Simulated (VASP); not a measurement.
# LaN (Pm-3m) in VASP: a series of runs

Runs on LaN. Level: PBE. Tasks: single point.

Everything below comes from runs of VASP 6.6.1. Logs are shortened: lines on timing, memory, paths and dates and some standing lists are left out, and cuts for length are marked.

### 1 The cell of the first run

It takes space group Pm-3m (No. 221, cubic). Conventional cell: a = 3.107 Å, b = 3.107 Å, c = 3.107 Å, α = 90.00°, β = 90.00°, γ = 90.00°. Within 3.5 Å of La (site symmetry m-3m) lie 8 N at 2.69 Å and 6 La at 3.11 Å. Within 3.5 Å of N (site symmetry m-3m) lie 8 La at 2.69 Å and 6 N at 3.11 Å.

### 2 Single point, PBE (14.99 Å³/atom)

INCAR reads:

```
ALGO = Normal ; EDIFF = 1E-6
ENCUT = 600 ; GGA = PE
GGA_COMPAT = F ; ISIF = 2
ISMEAR = -1 ; LASPH = T
LCHARG = F ; LMAXMIX = 6
LREAL = F ; LWAVE = F
NBANDS = 15 ; NELM = 200
PREC = Accurate ; SIGMA = 0.02
```

KPOINTS reads:

```
k-points
0
Gamma
  6 6 6
```

POSCAR reads:

```
LaN
1.0
    3.1065719032      0.0000000000      0.0000000000
    0.0000000000      3.1065719032      0.0000000000
    0.0000000000      0.0000000000      3.1065719032
La N
1 1
Direct
    0.0000000000      0.0000000000      0.0000000000
    0.5000000000      0.5000000000      0.5000000000
```

Potentials or basis: VASP PAW PBE potentials, release 64 (La, N).

Command:

```console
cat potpaw_PBE.64/La/POTCAR potpaw_PBE.64/N/POTCAR > POTCAR
mpirun -np 1 vasp_std > vasp.out
```

OUTCAR:

```text
EDIFF = 1E-6
   ENCUT = 600
   GGA = PE
   ISIF = 2
   ISMEAR = -1
   LASPH = T
   LREAL = F
   NELM = 200
   PREC = Accurate

 ion  position               nearest neighbor table
   1  0.000  0.000  0.000-   2 2.69   2 2.69   2 2.69   2 2.69   2 2.69   2 2.69   2 2.69   2 2.69

   2  0.500  0.500  0.500-   1 2.69   1 2.69   1 2.69   1 2.69   1 2.69   1 2.69   1 2.69   1 2.69

  LATTYP: Found a simple cubic cell.
 ALAT       =     3.1065719032

  Lattice vectors:

 A1 = (   3.1065719032,   0.0000000000,   0.0000000000)
 A2 = (   0.0000000000,   3.1065719032,   0.0000000000)
 A3 = (   0.0000000000,   0.0000000000,   3.1065719032)

Analysis of symmetry for initial positions (statically):
=====================================================================
 Subroutine PRICEL returns:
 Original cell was already a primitive cell.

 Routine SETGRP: Setting up the symmetry group for a
 simple cubic supercell.

 Subroutine GETGRP returns: Found 48 space group operations
 (whereof 48 operations were pure point group operations)
 out of a pool of 48 trial point group operations.

The static configuration has the point symmetry O_h .

Analysis of symmetry for dynamics (positions and initial velocities):
=====================================================================
 Subroutine PRICEL returns:
 Original cell was already a primitive cell.

 Routine SETGRP: Setting up the symmetry group for a
 simple cubic supercell.

 Subroutine GETGRP returns: Found 48 space group operations
 (whereof 48 operations were pure point group operations)
 out of a pool of 48 trial point group operations.

The dynamic configuration has the point symmetry O_h .

 Subroutine INISYM returns: Found 48 space group operations
 (whereof 48 operations are pure point group operations),
 and found     1 'primitive' translations

----------------------------------------------------------------------------------------

                                     Primitive cell

  volume of cell :      29.9809

  direct lattice vectors                    reciprocal lattice vectors
     3.106571903  0.000000000  0.000000000     0.321898231  0.000000000  0.000000000
     0.000000000  3.106571903  0.000000000     0.000000000  0.321898231  0.000000000
     0.000000000  0.000000000  3.106571903     0.000000000  0.000000000  0.321898231

  length of vectors
     3.106571903  3.106571903  3.106571903     0.321898231  0.321898231  0.321898231

  position of ions in fractional coordinates (direct lattice)
     0.000000000  0.000000000  0.000000000
     0.500000000  0.500000000  0.500000000

  ion indices of the primitive-cell ions
   primitive index   ion index
                 1           1
                 2           2

----------------------------------------------------------------------------------------

 KPOINTS: k-points

Automatic generation of k-mesh.
 Grid dimensions read from file:
 generate k-points for:    6    6    6

 Generating k-lattice:

  Cartesian coordinates                     Fractional coordinates (reciprocal lattice)
     0.053649705  0.000000000  0.000000000     0.166666667  0.000000000  0.000000000
     0.000000000  0.053649705  0.000000000     0.000000000  0.166666667  0.000000000
     0.000000000  0.000000000  0.053649705     0.000000000  0.000000000  0.166666667

  Length of vectors
     0.053649705  0.053649705  0.053649705

  Shift w.r.t. Gamma in fractional coordinates (k-lattice)
     0.000000000  0.000000000  0.000000000

 Subroutine IBZKPT returns following result:
 ===========================================

 Found     20 irreducible k-points:

 Following reciprocal coordinates:
            Coordinates               Weight
  0.000000  0.000000  0.000000      1.000000
  0.166667  0.000000  0.000000      6.000000
  0.333333  0.000000  0.000000      6.000000
  0.500000  0.000000  0.000000      3.000000
  0.166667  0.166667  0.000000     12.000000
  0.333333  0.166667  0.000000     24.000000
[... 12 lines left out ...]
  0.500000  0.500000  0.333333      6.000000
  0.500000  0.500000  0.500000      1.000000
   k-points           NKPTS =     20   k-points in BZ     NKDIM =     20   number of bands    NBANDS=     15
   number of dos      NEDOS =    301   number of ions     NIONS =      2
   total plane-waves  NPLWV =  21952
   dimension x,y,z NGX =    28 NGY =   28 NGZ =   28
   dimension x,y,z NGXF=    56 NGYF=   56 NGZF=   56
   ions per type =               1   1
   NGX,Y,Z   is equivalent  to a cutoff of  14.98, 14.98, 14.98 a.u.
   NGXF,Y,Z  is equivalent  to a cutoff of  29.97, 29.97, 29.97 a.u.
 SYSTEM =  unknown system
   PREC   = accura    normal or accurate (medium, high low for compatibility)
   ISTART =      0    job   : 0-new  1-cont  2-samecut
   ICHARG =      2    charge: 1-file 2-atom 10-const
   ISPIN  =      1    spin polarized calculation?
   LNONCOLLINEAR =      F non collinear calculations
   LSORBIT =      F    spin-orbit coupling
   LASPH  =      T    aspherical Exc in radial PAW
   ENCUT  =  600.0 eV  44.10 Ry    6.64 a.u.   6.20  6.20  6.20*2*pi/ulx,y,z
   NELM   =    200;   NELMIN=  2; NELMDL= -5     # of ELM steps
   EDIFF  = 0.1E-05   stopping-criterion for ELM
   LREAL  =      F    real-space projection
[... 7 lines left out ...]
   TEBEG  =    0.0;   TEEND  =   0.0 temperature during run
   PSTRESS=    0.0 pullay stress
   NELECT =      16.0000    total number of electrons
   NUPDOWN=      -1.0000    fix difference up-down
   EMIN   =  10.00;   EMAX   =-10.00  energy-range for DOS
   EFERMI =   0.00;   METHOD = LEGACY
   ISMEAR =    -1;   SIGMA  =   0.02  broadening in eV -4-tet -1-fermi 0-gaus
   EFERMI_NEDOS =   21; number of points for ismear=-14 and -15
   IALGO  =     38    algorithm
   IMIX   =      4    mixing-type and parameters
     AMIX     =   0.40;   BMIX     =  1.00
     AMIX_MAG =   1.60;   BMIX_MAG =  1.00
  volume/ion in A,a.u.               =      14.99       101.16
  Fermi-wavevector in a.u.,A,eV,Ry     =   1.327904  2.509375 23.991556  1.763330
  Thomas-Fermi vector in A             =   2.457182
   LORBIT       =      0    0 simple, 1 ext, 2 COOP (PROOUT), +10 PAW based schemes
   GGA     = PE    functional components
   LHFCALC =     F    Hartree Fock is set to
   AEXX    =    0.0000 exact exchange contribution
   IVDW    =     0    specifies the selected vdW correction
   LEPSILON=     F    determine dielectric tensor
   LRPA    =     F    only Hartree local field effects (RPA)
 non-spin polarized calculation
  energy-cutoff  :      600.00
  volume of cell :       29.98
 maximum number of plane-waves:      1021
 NGX is ok and might be reduce to    28
   NGX = 13   NGY = 13   NGZ = 13

 number of electron      15.9999999 magnetization

 Free energy of the ion-electron system (eV)
  ---------------------------------------------------
  ext. energy  EPLUGINS =         0.00000000
  ---------------------------------------------------
  free energy    TOTEN  =       -14.62700620 eV

  energy without entropy =      -14.62546892  energy(sigma->0) =      -14.62623756

 E-fermi :  10.6954     XC(G=0): -11.8489

 val. band max:       10.6885443830   @ k =   0.1667   0.0000   0.0000
 cond. band min:      10.9009081665   @ k =   0.3333   0.0000   0.0000
 fundamental gap:      0.2123637836
 Fermi energy:        10.6954111815

 k-point     1 :       0.0000    0.0000    0.0000
  band No.  band energies     occupation
      1     -21.4178      2.00000
      2      -3.5417      2.00000
      3      -3.5417      2.00000
      4      -3.5417      2.00000
      5      -1.7220      2.00000
      6      10.1061      2.00000
      7      10.1061      2.00000
      8      11.0048      0.00000
      9      11.0048      0.00000
     10      11.0048      0.00000
     11      14.1928      0.00000
     12      14.1928      0.00000
     13      14.1928      0.00000
     14      14.9019      0.00000
     15      15.3007      0.00000

 k-point     2 :       0.1667    0.0000    0.0000
  band No.  band energies     occupation
      1     -21.2999      2.00000
      2      -4.9255      2.00000
      3      -3.4351      2.00000
      4      -3.4351      2.00000
      5      -0.8523      2.00000
      6       9.6880      2.00000
      7      10.3327      2.00000
      8      10.6885      1.17000
      9      10.6885      1.17000
     10      11.7142      0.00000
     11      14.0427      0.00000
     12      14.2285      0.00000
     13      14.2285      0.00000
     14      14.8396      0.00000
     15      15.1820      0.00000

 k-point     3 :       0.3333    0.0000    0.0000
  band No.  band energies     occupation
      1     -21.0484      2.00000
      2      -6.6545      2.00000
      3      -3.2106      2.00000
      4      -3.2106      2.00000
      5       0.0664      2.00000
      6       8.1110      2.00000
      7      10.0010      2.00000
      8      10.0010      2.00000
      9      10.9009      0.00007
     10      13.5447      0.00000
     11      13.6230      0.00000
     12      14.3193      0.00000
     13      14.3193      0.00000
     14      14.7245      0.00000
     15      15.0887      0.00000

 k-point     4 :       0.5000    0.0000    0.0000
  band No.  band energies     occupation
      1     -20.9138      2.00000
      2      -7.3545      2.00000
      3      -3.0921      2.00000
      4      -3.0921      2.00000
      5       0.4627      2.00000
      6       7.3699      2.00000
      7       9.6420      2.00000
      8       9.6420      2.00000
      9      11.3027      0.00000
     10      13.2918      0.00000
     11      13.9341      0.00000
     12      14.3643      0.00000
     13      14.3643      0.00000
     14      14.6709      0.00000
     15      15.1047      0.00000
[... 235 lines left out ...]
 k-point    18 :       0.5000    0.3333    0.3333
  band No.  band energies     occupation
      1     -20.2411      2.00000
      2      -5.9553      2.00000
      3      -5.1499      2.00000
      4      -5.0394      2.00000
      5      -0.9448      2.00000
      6       6.8093      2.00000
      7       7.5128      2.00000
      8       8.3599      2.00000
      9      14.1807      0.00000
     10      14.2967      0.00000
     11      14.3571      0.00000
     12      14.7733      0.00000
     13      14.8626      0.00000
     14      14.8779      0.00000
     15      14.9259      0.00000

 k-point    19 :       0.5000    0.5000    0.3333
  band No.  band energies     occupation
      1     -20.1221      2.00000
      2      -5.7185      2.00000
      3      -5.7185      2.00000
      4      -4.9374      2.00000
      5      -0.9786      2.00000
      6       6.9220      2.00000
      7       6.9220      2.00000
      8       7.0311      2.00000
      9      14.3422      0.00000
     10      14.3422      0.00000
     11      14.3469      0.00000
     12      14.8383      0.00000
     13      14.8685      0.00000
     14      14.8685      0.00000
     15      14.9540      0.00000

 k-point    20 :       0.5000    0.5000    0.5000
  band No.  band energies     occupation
      1     -20.0048      2.00000
      2      -5.5481      2.00000
      3      -5.5481      2.00000
      4      -5.5481      2.00000
      5      -0.7039      2.00000
      6       6.2081      2.00000
      7       6.2081      2.00000
      8       6.2081      2.00000
      9      14.3764      0.00000
     10      14.3764      0.00000
     11      14.3764      0.00000
     12      14.8487      0.00000
     13      14.9231      0.00000
     14      14.9231      0.00000
     15      14.9231      0.00000

------------------------ aborting loop because EDIFF is reached ----------------------------------------

  FORCE on cell =-STRESS in cart. coord.  units (eV):
  Direction    XX          YY          ZZ          XY          YZ          ZX
  --------------------------------------------------------------------------------------
  -------------------------------------------------------------------------------------
  Total        1.5678897      1.5678897      1.5678897     -0.0000000     -0.0000000     -0.0000000
  in kB       83.7880061     83.7880061     83.7880061     -0.0000000     -0.0000000     -0.0000000
  external PRESSURE =      83.7880061 kB  Pullay stress =       0.0000000 kB

 VOLUME and BASIS-vectors are now :
 -----------------------------------------------------------------------------
  energy-cutoff  :      600.00
  volume of cell :       29.98
      direct lattice vectors                 reciprocal lattice vectors
     3.106571903  0.000000000  0.000000000     0.321898231  0.000000000  0.000000000
     0.000000000  3.106571903  0.000000000     0.000000000  0.321898231  0.000000000
     0.000000000  0.000000000  3.106571903     0.000000000  0.000000000  0.321898231

 POSITION                                       TOTAL-FORCE (eV/Angst)
 -----------------------------------------------------------------------------------
      0.00000      0.00000      0.00000         0.000000      0.000000      0.000000
      1.55329      1.55329      1.55329         0.000000      0.000000      0.000000
 -----------------------------------------------------------------------------------
    total drift:                                0.000000      0.000000      0.000000

  FREE ENERGIE OF THE ION-ELECTRON SYSTEM (eV)
  ---------------------------------------------------
  free  energy   TOTEN  =       -14.6270061956 eV

  energy  without entropy=      -14.6254689195  energy(sigma->0) =      -14.62623756
```

It took 17 s on 1 thread of Intel Xeon Platinum 8259CL at 2.50GHz (Skylake/Cascade Lake), shared host; peak memory 0.17 GiB.

What came out:

| Item | Value |
| --- | --- |
| Free energy | -14.6270 eV |
| Pressure | 8.4 GPa |
| Band gap on the k mesh | zero (bands 8 and 9 overlap by 0.32 eV) |

Caveat: the cell stands under pressure; spin-orbit coupling is left out, which moves the levels of the heavy elements.

(Part 1 of 2 ends here.)
